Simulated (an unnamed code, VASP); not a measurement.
## InS3F4: VASP beside the unnamed code

```
CELL_PARAMETERS angstrom
5.06398 0.00000 0.00000
0.00000 5.06398 0.00000
0.00000 0.00000 5.06398
ATOMIC_POSITIONS crystal
In 0.00000 0.00000 0.00000
S 0.00000 0.50000 0.50000
S 0.50000 0.00000 0.50000
S 0.50000 0.50000 0.00000
F 0.50000 0.50000 0.50000
F 0.50000 0.00000 0.00000
F 0.00000 0.00000 0.50000
F 0.00000 0.50000 0.00000
```

Change from the starting cell: species swapped into the Mg3NiO4 type (Pm-3m, No. 221).

Alike in both runs: functional PBE; k mesh 8 × 8 × 8; occupations gaussian, width 0.1 eV; no spin polarisation.

The unnamed code relaxed the structure, and its values are those at the end. VASP's run is a single point on that final structure, the one shown.

```csv
,VASP,unnamed code
version,VASP 6.6.1,unnamed code
potentials or method,"VASP PAW PBE potentials, release 64 (In_d, S, F)","scalar-relativistic, plane waves, PAW"
plane-wave cutoff (eV),520,420
valence electrons in the cell,59,59
```

```csv
,VASP,unnamed code,unnamed code less VASP
gap on the k mesh at the Fermi level (eV),none,none,-
pressure (GPa),-0.3,0.0,+0.24
```

A gap of «none» marks a metal or a gap that the smearing closes.

Caveats: an odd number of electrons without spin polarisation forces a metal; a magnetic or distorted state may lie lower.

Cost of the runs:

|  | VASP | unnamed code |
| --- | --- | --- |
| wall time | not given | 16 s |
| run on | 1 core | 1 thread |
| processor | Intel Xeon Platinum 8488C (Sapphire Rapids) | Intel Xeon 6975P-C (Granite Rapids) |
| launch command | `mpirun -np 1 vasp_std > vasp.out` | `dft run input.yaml --threads 1 --pin off --max-ram 2048MiB --backend cpu --events-out ev --progress --plain --runs-dir out` |

Each time is that of a single run on a shared host, so it is rough. The unnamed code's time covers its whole relaxation, of 3 steps. The unnamed code was a development build. These times show the scale of the cost.
